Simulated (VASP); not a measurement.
Level of theory: TPSS meta-GGA, VASP's PBE PAW potentials (set 64) (plane waves; VASP 6.6.1).

VASP input:

POSCAR:
```
NiO
1
    4.1659088066     2.0794838547     2.0794838547
    2.0794838547     4.1659088066     2.0794838547
    2.0794838547     2.0794838547     4.1659088066
Ni O
2 2
Direct
  0.0000000000   0.0000000000   0.0000000000
  0.5000000000   0.5000000000   0.5000000000
  0.2500000000   0.2500000000   0.2500000000
  0.7500000000   0.7500000000   0.7500000000
```

INCAR:
```
SYSTEM = NiO
PREC = Accurate; ENCUT = 520; LREAL = .False.
LASPH = .True.
EDIFF = 1E-6; NELM = 100; ALGO = Normal
LMAXMIX = 4; LMIXTAU = .True.
ISMEAR = 0; SIGMA = 0.05
METAGGA = TPSS
MAGMOM = 1.4 -1.4 0.0 0.0
ISPIN = 2
IBRION = 2; NSW = 60; ISIF = 3
EDIFFG = -0.02
LWAVE = .False.; LCHARG = .False.; LORBIT = 10
```

**KPOINTS**
```
Regular mesh
0
Gamma
 8 8 8
```

POTCAR, in this order: Ni O (PBE.64 set). Program: vasp_std.

Predict the energy per atom (σ→0), cell moment.

```json
{
 "energy per atom (σ→0)": "-11.008 eV/atom",
 "cell_moment": "0.00 μB"
}
```

File OSZICAR:
```
...
DAV:  12    -0.440310480446E+02   -0.75627E-02   -0.23232E-02  7048   0.168E+00    0.246E-01
DAV:  13    -0.440303565909E+02    0.69145E-03   -0.21799E-03  7584   0.558E-01    0.111E-01
DAV:  14    -0.440302626052E+02    0.93986E-04   -0.59693E-04  5716   0.330E-01    0.470E-02
DAV:  15    -0.440302824309E+02   -0.19826E-04   -0.13745E-04  6484   0.119E-01    0.299E-02
DAV:  16    -0.440302988119E+02   -0.16381E-04   -0.24848E-05  5632   0.770E-02    0.138E-02
DAV:  17    -0.440302966553E+02    0.21566E-05   -0.20411E-06  3760   0.222E-02    0.662E-03
DAV:  18    -0.440302962858E+02    0.36948E-06   -0.18421E-06  3912   0.193E-02
   1 F= -.44030296E+02 E0= -.44030296E+02  d E =-.440303E+02  mag=    -0.0000
```

The compound is NiO in the rock salt, AFM-II order structure. It was relaxed first. The start is the result of an earlier pass.
